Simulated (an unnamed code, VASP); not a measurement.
## GaSb: VASP beside the unnamed code

Aim: how closely do two programs agree when they are given the same cell, functional and k mesh? The cell is generated by rule, not measured, and may not be a known phase. The structure shown is the end of the unnamed-code relaxation below.

Calculated with the unnamed code; plane waves, with VASP 6.6.1 beside it; r2SCAN.

### 1. The starting structure

Symmetry: R3m, No. 160, trigonal system. The conventional cell has a = 4.398 Å, b = 4.398 Å, c = 10.538 Å, α = 90.00°, β = 90.00°, γ = 120.00°. Ga has 4 Sb at 2.66 to 2.68 Å nearest. Nearest to Sb lie 4 Ga at 2.66 to 2.68 Å. Farther neighbours are not listed.

Coordinates:

```cif
data_structure
_symmetry_space_group_name_H-M 'P 1'
_symmetry_Int_Tables_number 1
_cell_length_a 4.3980
_cell_length_b 4.3980
_cell_length_c 10.5381
_cell_angle_alpha 90.000
_cell_angle_beta 90.000
_cell_angle_gamma 120.000
_cell_volume 176.52
loop_
_atom_site_label
_atom_site_type_symbol
_atom_site_fract_x
_atom_site_fract_y
_atom_site_fract_z
_atom_site_occupancy
Ga1 Ga 0.00000 0.00000 0.99897 1
Ga2 Ga 0.33333 0.66667 0.33231 1
Ga3 Ga 0.66667 0.33333 0.66564 1
Sb4 Sb 0.00000 0.00000 0.25103 1
Sb5 Sb 0.33333 0.66667 0.58436 1
Sb6 Sb 0.66667 0.33333 0.91769 1
```

### 2. The unnamed code: relaxation, r2SCAN

The unnamed code runs on its default PAW (the set named soft_2) files.

This run makes the geometry at which the two programs are then compared.

input.yaml reads:

```yaml
crystal:
  lattice:
    - [4.398, 0.0, 0.0]
    - [-2.199, 3.8087797258, 0.0]
    - [0.0, 0.0, 10.7737061171]
  atoms:
    - { symbol: Ga, position: [0.0, 0.0, 0.0] }
    - { symbol: Sb, position: [0.0, 0.0, 0.25] }
    - { symbol: Ga, position: [0.3333333333, 0.6666666667, 0.3333333333] }
    - { symbol: Sb, position: [0.3333333333, 0.6666666667, 0.5833333333] }
    - { symbol: Ga, position: [0.6666666667, 0.3333333333, 0.6666666667] }
    - { symbol: Sb, position: [0.6666666667, 0.3333333333, 0.9166666667] }
kpoints:
  mp_grid: { grid: [6, 6, 2] }
scf:
  occupations: { method: fixed }
  max_iter: 120
hamiltonian:
  xc: r2scan
output: {}
relax:
  f_tol: 0.01
  max_steps: 40
  cell: { fix: [a, b, angles] }
```

Run with:

```console
$ dft run input.yaml --threads 4 --pin off --max-ram 8192MiB --backend cpu --events-out ev --progress --plain --runs-dir out
```

Numbers of over 12 decimals in the logs are rounded to 6 here.

What it wrote:

```text
Engine: dft, aarch64-unknown-linux-gnu
Pseudopotentials: kind: paw
Pseudopotential: Ga, paw, valence charge 13, recommended cutoff 500 eV (meta_gga), Ga.paw
Pseudopotential: Sb, paw, valence charge 15, recommended cutoff 500 eV (meta_gga), Sb.paw
Functional definition: r2SCAN
  parameter k0 = 0.174
  parameter k1 = 0.065
  parameter a1 = 4.9479
  exchange = r2scan_x(k0 = k0, k1 = k1, a1 = a1)
  correlation = r2scan_c
Crystal: 6 atoms, lattice volume = 180.470 Å³
Basis set: ecut = 500 eV, 4527 PW (Γ), exchange–correlation on 144×144×320 points (64 copies of the dense FFT grid, shifted against one another)
Bands: 51, of which v1, the nominal top of the filled ones, is band 42 counted from 1 (41 counted from 0)
Symmetry: 18 space group operations
Space group: R3m (ITA 160), of the structure as read, at distance tolerance 5.7e-5 Å
k-points: 14 of 72 (time reversal used)
Non-local potential: Ga, projectors of the file, l = 0: 2, l = 1: 2, l = 2: 3, l = 3: 1
Non-local potential: Sb, projectors of the file, l = 0: 2, l = 1: 2, l = 2: 2, l = 3: 2
PAW form: soft (Blöchl's): semilocal exchange-correlation on the pseudo side does not see the compensation charge
PAW frozen core: Ga, regenerated for the run's functional (the file was generated under x = pbe(κ = 0.804, μ = 0.219515), c = pbe(β = 0.066725))
PAW frozen core: Sb, regenerated for the run's functional (the file was generated under x = pbe(κ = 0.804, μ = 0.219515), c = pbe(β = 0.066725))
PAW one-centre angular grid: Ga, 590 points (default); XC on 160 Gauss nodes
PAW one-centre angular grid: Sb, 590 points (default); XC on 160 Gauss nodes
Initial density: superposition of atomic densities (neutral atoms: chi_scale 0, normalization atom), corrected by the library's trained network
Initial wavefunctions: pseudopotential atomic-orbital guess
Functional: x = r2scan, c = r2scan; τ floored in thin density (d = 2e-4 eV/Å³)
SCF iter   1: F=—  HF=-30869.485100 eV  |F-HF|=—  |Δ(HF+E_count)|=         —  Δρ=7.75e-3  dr2=4.41e-2  dr2_τ=8.07e-3  ethr=1.77e-3  ⟨swp⟩=4.8  Hψ=2249  notcnv=0  defer=88
preconditioner: auto → Resta (q_TF=auto, 2.402 Å⁻¹)  ε∞=3.0  [insulator: Δε(μ)=0.026 eV  Ē_g=14.448 eV  n_scr=38 (ndim 8)  ℏωp=20.3 eV  f_vac=0.106  ε∞_Penn≈3.0]
SCF iter   2: F=—  HF=-30869.502734 eV  |F-HF|=—  |Δ(HF+E_count)|=   1.76e-2  Δρ=2.29e-3  dr2=4.52e-3  dr2_τ=1.20e-4  ethr=5.25e-5  ⟨swp⟩=2.1  Hψ=1244  notcnv=0  defer=90
SCF iter   3: F=—  HF=-30869.502172 eV  |F-HF|=—  |Δ(HF+E_count)|=   5.62e-4  Δρ=1.79e-3  dr2=2.32e-3  dr2_τ=2.65e-5  ethr=5.38e-6  ⟨swp⟩=2.0  Hψ=1082  notcnv=0  defer=64
automatic band count: iteration 3 solves 49 bands in place of 51: the levels show a gap, and the empty bands left out lie too high to hold charge; the band table lists the bands solved (type scf.n_extra_bands for more)
SCF iter   4: F=—  HF=-30869.502411 eV  |F-HF|=—  |Δ(HF+E_count)|=   2.39e-4  Δρ=6.53e-4  dr2=3.28e-4  dr2_τ=4.98e-6  ethr=2.76e-6  ⟨swp⟩=2.0  Hψ=704  notcnv=0  defer=64
SCF iter   5: F=—  HF=-30869.502465 eV  |F-HF|=—  |Δ(HF+E_count)|=   5.46e-5  Δρ=1.27e-4  dr2=1.76e-5  dr2_τ=9.72e-8  ethr=3.90e-7  ⟨swp⟩=2.0  Hψ=772  notcnv=0  defer=38
SCF iter   6: F=—  HF=-30869.502440 eV  |F-HF|=—  |Δ(HF+E_count)|=   2.50e-5  Δρ=1.50e-5  dr2=4.34e-7  dr2_τ=2.19e-9  ethr=2.10e-8  ⟨swp⟩=2.0  Hψ=838  notcnv=0  defer=21
SCF iter   7: F=-30869.502440 eV  HF=-30869.502440 eV  |F-HF|=2.63e-9  |Δ(HF+E_count)|=   1.93e-7  Δρ=2.60e-6  dr2=1.04e-8  dr2_τ=2.75e-10  ethr=1.19e-10  ⟨swp⟩=5.0  Hψ=2672  notcnv=0
SCF 1 converged in 7 iterations: F = -30869.502440 eV  dr2 = 1.04e-8
  greatest PAW one-centre occupation: 0.994 electrons in one spin orbital (limit 2), on the Ga atom at site 4 (counted from 0), in its partial waves of l = 2
relax step   1: F+E_penalty+E_count = -30869.50244043 eV  Δ(F+E_penalty+E_count) = +0.000e0 eV  max|allowed force component| = 2.262e-3 eV/Å  Δτ_max = 0.0000 Å  P = -2.094 GPa  Ω = 180.470 Å³  fix = [a, b, alpha, beta, gamma]  reactions: a -2.016, b -2.016 GPa  (7 SCF iters, dr2 threshold 1.00e-7 eV, accepted)
[...]
relax step   2: F+E_penalty+E_count = -30869.51324226 eV  Δ(F+E_penalty+E_count) = -1.080e-2 eV  max|allowed force component| = 7.186e-2 eV/Å  Δτ_max = 0.0256 Å  P = -0.134 GPa  Ω = 173.455 Å³  energy of the carried Pulay correction = +1.251e-3 eV  fix = [a, b, alpha, beta, gamma]  reactions: a -1.034, b -1.034 GPa  (6 SCF iters, dr2 threshold 6.00e-7 eV, accepted)
[...]
relax step   3: F+E_penalty+E_count = -30869.53142169 eV  Δ(F+E_penalty+E_count) = -1.818e-2 eV  max|allowed force component| = 2.115e-2 eV/Å  Δτ_max = 0.0139 Å  P = -1.077 GPa  Ω = 176.646 Å³  energy of the carried Pulay correction = +6.760e-4 eV  fix = [a, b, alpha, beta, gamma]  reactions: a -1.543, b -1.543 GPa  (6 SCF iters, dr2 threshold 6.00e-7 eV, accepted)
[...]
relax step   4: F+E_penalty+E_count = -30869.53156073 eV  Δ(F+E_penalty+E_count) = -1.390e-4 eV  max|allowed force component| = 4.643e-3 eV/Å  Δτ_max = 0.0007 Å  P = -1.041 GPa  Ω = 176.524 Å³  energy of the carried Pulay correction = +6.977e-4 eV  fix = [a, b, alpha, beta, gamma]  reactions: a -1.550, b -1.550 GPa  (4 SCF iters, dr2 threshold 5.30e-8 eV, accepted)
[...]
relax step   5: F+E_penalty+E_count = -30869.53096112 eV  Δ(F+E_penalty+E_count) = +5.996e-4 eV  max|allowed force component| = 4.538e-3 eV/Å  Δτ_max = 0.0000 Å  P = -1.044 GPa  Ω = 176.524 Å³  fix = [a, b, alpha, beta, gamma]  reactions: a -1.552, b -1.552 GPa  stress off target by 3.01e-2 GPa on what of the cell is left free  SCF on the basis re-selected at this cell (its energy is not comparable with the rows above)  (6 SCF iters)
basis re-selected at this cell: Δ(F+E_penalty+E_count) = +5.996e-4 eV, ΔP = -0.003 GPa vs the last step (what re-selecting the basis moved, of the pressure what is left beyond the Pulay correction that the steps carried, after the strain that the cell walked since its last selection, with what the two solves' SCF thresholds leave and, on support functions, any second-order correction that the steps lacked; it is no m [...]
SCF converged after 6 iterations
Free energy (F): -30869.530961 eV
Harris-Foulkes:  -30869.530961 eV  (|F-HF|=2.18e-11)
Internal energy: -30869.530961 eV  (E = F + TS)
E sigma→0 (E₀):  -30869.530961 eV
Fermi energy:    7.244339 eV
--- Per-component energies (eV) ---
  E_band       = -863.632060
  E_kinetic    = 962.552528
  E_local      = -11860.413344  (includes V_loc(G=0)·N_el)
  E_nonlocal   = 2370.692890
  E_hartree    = 5458.474188
  E_xc         = -566.781447
  E_vxc        = -483.626764  (∫ρ·V_xc dr)
  E_paw        = -19819.777742  (= ΣΔE_a)
  E_vpaw       = -2799.937073  (= ΣTr[D̂ρ^β])
  E_aug_tail   = -0.000132  (compensation charges beyond the density's cutoff)
  E_vtau       = 30.151631  (kinetic-family band-sum trace: ∫τ·v_τ [+ j·A + Jᵃ·Aᵃ] dr)
  E_ewald      = -7413.836804
  E_core_change = -0.441099  (= ΣΔE_core)
  E_smearing   = -0.000000  (= −TS)
  E_closure    = 0.000000  (closes the sum)
  Σ components = -30869.530961   (vs F -30869.530961, Δ=0.00e0)
--- Forces (eV/Å), atoms counted from 1 ---
  atom   1  Ga     0.00000000     0.00000000     0.00453817
  atom   2  Sb    -0.00000000    -0.00000000    -0.00453795
  atom   3  Ga     0.00000000     0.00000000     0.00453817
  atom   4  Sb     0.00000000    -0.00000000    -0.00453795
  atom   5  Ga    -0.00000000     0.00000000     0.00453817
  atom   6  Sb     0.00000000    -0.00000000    -0.00453795
  max |Σ_I F_I| component: 6.61e-7 eV/Å
--- Stress (GPa, compression-positive) ---
       -1.551547       0.000000      -0.000000
       -0.000000      -1.551547       0.000000
       -0.000000       0.000000      -0.030121
  P = ⅓ Tr σ = -1.0444 GPa (-10.444 kbar)
--- Relaxed structure (4 steps of the walk, 4 accepted, 1 SCFs on fresh bases) ---
  F+E_penalty+E_count = -30869.53096112 eV   max|allowed force component| = 4.538e-3 eV/Å   (the final SCF, on the basis selected at the relaxed cell)
  cell:  # Å, volume = 176.5241 Å³
    - [4.398000, 0, 0]
    - [-2.199000, 3.808780, 0]
    - [0, 0, 10.538114]
  atoms:
    - { symbol: Ga, position: [-1.8585844470506657e-19, 0, -0.00102507] }
    - { symbol: Sb, position: [1.8585844470506652e-19, 0, 0.251025] }
    - { symbol: Ga, position: [0.333333, 0.666667, 0.332308] }
    - { symbol: Sb, position: [0.333333, 0.666667, 0.584358] }
    - { symbol: Ga, position: [0.666667, 0.333333, 0.665642] }
    - { symbol: Sb, position: [0.666667, 0.333333, 0.917692] }
```

Elapsed: 20 s, on 4 threads of Arm Neoverse V2, shared host; peak memory 0.9 GiB.

The column dr2 measures how far the density is from self-consistency, as an energy; F and HF (Harris–Foulkes) agree once it is small.

### 3. VASP: single point, r2SCAN

The same cell, functional and mesh now go to VASP, with its own data sets.

Lines of VASP's logs that name or quote its potential files are left out.

INCAR reads:

```
SYSTEM = GaSb
PREC = Accurate
ENCUT = 550
EDIFF = 1E-06
NELM = 120
ISMEAR = 0
SIGMA = 0.01
LREAL = .FALSE.
ALGO = Normal
METAGGA = R2SCAN
LASPH = .TRUE.
NBANDS = 33
LORBIT = 11
LWAVE = .FALSE.
LCHARG = .FALSE.
ISIF = 2
GGA_COMPAT = .FALSE.
EFERMI = MIDGAP
LMIXTAU = .TRUE.
KPAR = 2
```

POSCAR reads:

```
GaSb
1.0
    4.3980000000      0.0000000000      0.0000000000
   -2.1990000000      3.8087797258      0.0000000000
    0.0000000000      0.0000000000     10.5381142649
Ga Sb
3 3
Direct
    0.0000000000      0.0000000000      0.9989749302
    0.3333333333      0.6666666667      0.3323082636
    0.6666666667      0.3333333333      0.6656415969
    0.0000000000      0.0000000000      0.2510250698
    0.3333333333      0.6666666667      0.5843584031
    0.6666666667      0.3333333333      0.9176917364
```

KPOINTS reads:

```
Automatic mesh
0
Gamma
6 6 2
0 0 0
```

PAW data sets: Ga_d and Sb (PBE family, release 64).

Run with:

```console
$ mpirun -np 2 vasp_std
```

What it wrote:

```text
[banner, memory and clock lines left out]
running    2 mpi-ranks, on    1 nodes
 distrk:  each k-point on    1 cores,    2 groups
 distr:  one band on    1 cores,    1 groups

 POSCAR found type information on POSCAR GaSb
 POSCAR found :  2 types and       6 ions
|                                                                             |
|               ----> ADVICE to this user running VASP <----                  |
|                                                                             |
|     You enforced a specific xc type in the INCAR file but a different       |
|     [... a line on the potential file left out ...]
|     I HOPE YOU KNOW WHAT YOU ARE DOING!                                     |
|                                                                             |

 LDA part: xc-table for (None), standard interpolation
 POSCAR, INCAR and KPOINTS ok, starting setup
 FFT: planning ... GRIDC
 FFT: planning ... GRID_SOFT
 FFT: planning ... GRID
 WAVECAR not read
 entering main loop
       N       E                     dE             d eps       ncg     rms          rms(c)
DAV:   1     0.307867608441E+03    0.30787E+03   -0.25938E+04   941   0.217E+03
DAV:   2    -0.680452362193E+02   -0.37591E+03   -0.36909E+03  1029   0.506E+02
DAV:   3    -0.116329946447E+03   -0.48285E+02   -0.47637E+02  1054   0.146E+02
DAV:   4    -0.118233615525E+03   -0.19037E+01   -0.18967E+01  1088   0.306E+01
DAV:   5    -0.118283777078E+03   -0.50162E-01   -0.50101E-01  1198   0.485E+00    0.493E+00
DAV:   6    -0.116590505673E+03    0.16933E+01   -0.82014E-01  1096   0.118E+01    0.317E+00
DAV:   7    -0.110845220100E+03    0.57453E+01   -0.10878E+00   943   0.680E+00    0.905E-01
DAV:   8    -0.112533700336E+03   -0.16885E+01   -0.13471E+00   948   0.675E+00    0.338E-01
DAV:   9    -0.112670895172E+03   -0.13719E+00   -0.92160E-02  1064   0.201E+00    0.339E-01
DAV:  10    -0.112658694732E+03    0.12200E-01   -0.62659E-03  1111   0.549E-01    0.229E-01
DAV:  11    -0.112750210129E+03   -0.91515E-01   -0.54154E-02   956   0.133E+00    0.893E-02
DAV:  12    -0.112751444389E+03   -0.12343E-02   -0.32827E-03  1097   0.448E-01    0.641E-02
DAV:  13    -0.112750158203E+03    0.12862E-02   -0.15164E-03   998   0.216E-01    0.473E-02
DAV:  14    -0.112752732783E+03   -0.25746E-02   -0.19907E-03   938   0.258E-01    0.267E-02
DAV:  15    -0.112753161367E+03   -0.42858E-03   -0.53921E-04   987   0.172E-01    0.183E-02
DAV:  16    -0.112753372544E+03   -0.21118E-03   -0.78813E-05  1022   0.486E-02    0.776E-03
DAV:  17    -0.112753382509E+03   -0.99648E-05   -0.70828E-06  1060   0.146E-02    0.509E-03
DAV:  18    -0.112753378813E+03    0.36962E-05   -0.28691E-06   771   0.144E-02    0.961E-03
DAV:  19    -0.112753405917E+03   -0.27104E-04   -0.12866E-05   904   0.314E-02    0.137E-02
DAV:  20    -0.112753405605E+03    0.31161E-06   -0.32792E-06   826   0.139E-02
   1 F= -.11275341E+03 E0= -.11275341E+03  d E =-.621061E-40
```

OUTCAR, selected parts (step 3):

```text
ion  position               nearest neighbor table
   1  0.000  0.000  0.999-   4 2.66   6 2.68   6 2.68   6 2.68
   2  0.333  0.667  0.332-   5 2.66   4 2.68   4 2.68   4 2.68
   3  0.667  0.333  0.666-   6 2.66   5 2.68   5 2.68   5 2.68
   4  0.000  0.000  0.251-   1 2.66   2 2.68   2 2.68   2 2.68
   5  0.333  0.667  0.584-   2 2.66   3 2.68   3 2.68   3 2.68
   6  0.667  0.333  0.918-   3 2.66   1 2.68   1 2.68   1 2.68

  LATTYP: Found a hexagonal cell.
 ALAT       =     4.3980000000
 C/A-ratio  =     2.3961151125

 Subroutine GETGRP returns: Found  6 space group operations
 (whereof  6 operations were pure point group operations)

The static configuration has the point symmetry C_3v.

 Found     14 irreducible k-points:

   k-points           NKPTS =     14   k-points in BZ     NKDIM =     14   number of bands    NBANDS=     33

   dimension x,y,z NGX =    36 NGY =   36 NGZ =   84
   dimension x,y,z NGXF=    72 NGYF=   72 NGZF=  168

   ENCUT  =  550.0 eV  40.42 Ry    6.36 a.u.   8.41  8.41 20.15*2*pi/ulx,y,z

   NELECT =      54.0000    total number of electrons

 k-points in reciprocal lattice and weights: Automatic mesh
   0.00000000  0.00000000  0.00000000       0.014
   0.16666667  0.00000000  0.00000000       0.083
   0.33333333  0.00000000  0.00000000       0.083
   0.50000000  0.00000000  0.00000000       0.042
   0.16666667  0.16666667  0.00000000       0.083
   0.33333333  0.16666667  0.00000000       0.167
   0.33333333  0.33333333  0.00000000       0.028
   0.00000000  0.00000000  0.50000000       0.014
   0.16666667  0.00000000  0.50000000       0.083
[...]
0.33333333  0.16666667  0.50000000       0.167
   0.33333333  0.33333333  0.50000000       0.028

 average (electrostatic) potential at core
       1 -70.7838       2 -70.7838       3 -70.7838       4 -93.0266       5 -93.0266
       6 -93.0266

 E-fermi :   4.5747

 k-point     1 :       0.0000    0.0000    0.0000
  band No.  band energies     occupation
    ...
     23       3.3598      2.00000
     24       3.3598      2.00000
     25       4.3549      2.00000
     26       4.3549      2.00000
     27       4.4832      2.00000
     28       4.6663      0.00000
     29       5.0273      0.00000
     30       5.0273      0.00000
     31       7.3382      0.00000
     32       7.3382      0.00000
    ...

 k-point     2 :       0.1667    0.0000    0.0000
  band No.  band energies     occupation
    ...
     23       2.2487      2.00000
     24       2.6742      2.00000
     25       3.3379      2.00000
     26       3.7978      2.00000
     27       4.0129      2.00000
     28       6.0147      0.00000
     29       6.2529      0.00000
     30       6.3002      0.00000
     31       7.6126      0.00000
     32       7.9839      0.00000
    ...

 k-point     3 :       0.3333    0.0000    0.0000
  band No.  band energies     occupation
    ...
     23       1.7354      2.00000
     24       1.9937      2.00000
     25       2.9069      2.00000
     26       2.9458      2.00000
     27       3.0611      2.00000
     28       5.7820      0.00000
     29       6.2627      0.00000
     30       6.4661      0.00000
     31       6.8813      0.00000
     32       8.0210      0.00000
    ...

  Total       -1.6226419     -1.6226419      0.0556914     -0.0000000      0.0000000      0.0000000
  in kB      -14.7275082    -14.7275082      0.5054692     -0.0000000      0.0000000      0.0000000
  external PRESSURE =      -9.6498491 kB  Pullay stress =       0.0000000 kB

  energy-cutoff  :      550.00
  volume of cell :      176.52
      direct lattice vectors                 reciprocal lattice vectors
     4.398000000  0.000000000  0.000000000     0.227376080  0.131275641  0.000000000
    -2.199000000  3.808779726  0.000000000     0.000000000  0.262551282  0.000000000
     0.000000000  0.000000000 10.538114265     0.000000000  0.000000000  0.094893638

 POSITION                                       TOTAL-FORCE (eV/Angst)
 -----------------------------------------------------------------------------------
      0.00000      0.00000     10.52731        -0.000000     -0.000000      0.003738
     -0.00000      2.53919      3.50190        -0.000000     -0.000000      0.003738
      2.19900      1.26959      7.01461        -0.000000     -0.000000      0.003738
      0.00000      0.00000      2.64533         0.000000      0.000000     -0.003738
     -0.00000      2.53919      6.15804        -0.000000      0.000000     -0.003738
      2.19900      1.26959      9.67074         0.000000      0.000000     -0.003738
 -----------------------------------------------------------------------------------
    total drift:                               -0.000000     -0.000000     -0.001443

  FREE ENERGIE OF THE ION-ELECTRON SYSTEM (eV)
  ---------------------------------------------------
  free  energy   TOTEN  =      -112.7534056053 eV

  energy  without entropy=     -112.7534056053  energy(sigma->0) =     -112.75340561

 total charge
# of ion       s       p       d       tot
------------------------------------------
    1        0.874   0.743   9.962  11.579
    2        0.874   0.743   9.962  11.579
    3        0.874   0.743   9.962  11.579
    4        1.106   1.342   0.027   2.475
    5        1.106   1.342   0.027   2.475
    6        1.106   1.342   0.027   2.475
--------------------------------------------------
tot          5.939   6.255  29.967  42.161

[... 3 further parts left out ...]
```

The run ends at a pressure of -0.96 GPa, with forces up to 0.0037 eV/Å.

### 4. Differences

Known differences besides the potentials themselves: VASP keeps PBE cores, the unnamed code makes them for the functional; fixed occupations in the unnamed code, narrow Gaussian smearing in VASP; the data sets hold 84 valence electrons in the unnamed code (on its default PAW (the set named soft_2) files) and 54 in VASP; the cutoff is 500 eV in the unnamed code and 550 eV in VASP; the unnamed code's pressure holds a Pulay correction, VASP's none. Total energies have different zeros and are not compared.

Compared:

| quantity | unnamed code | VASP | difference |
| --- | --- | --- | --- |
| pressure (GPa) | -1.04 | -0.96 | -0.08 |
| gap on the k mesh (eV) | 0.195 | 0.183 | +0.012 |

A gap on the mesh is an upper bound, since the band edges may lie between its points.

### 5. Outcome

```json
{
 "difference in gap on the k mesh (single point, r2SCAN)": "0.012 eV"
}
```

The difference in gap on the k mesh is 0.012 eV (single point, r2SCAN), within the 0.08 eV picked in this series as the mark of a large difference. The data sets hold unlike numbers of valence electrons (84 in the unnamed code and 54 in VASP), so part of the differences may come from the potentials. How closely two codes agree says nothing of how well the functional describes the real material.

[Lines on the potential files, build, host, timing and source positions are cut from VASP's logs without a mark.]

[Logs are printed without paths, hosts, clocks, repeated set-up lines and the standing remarks that a program may print on its own settings, such as how far it seeks lower states.]

[Hosts, paths, dates, database ids (printed as entryN), source tags and the programs' standing remarks are cut or masked in the printed files.]

[VASP runs that did not converge can be left out without a line of their own.]
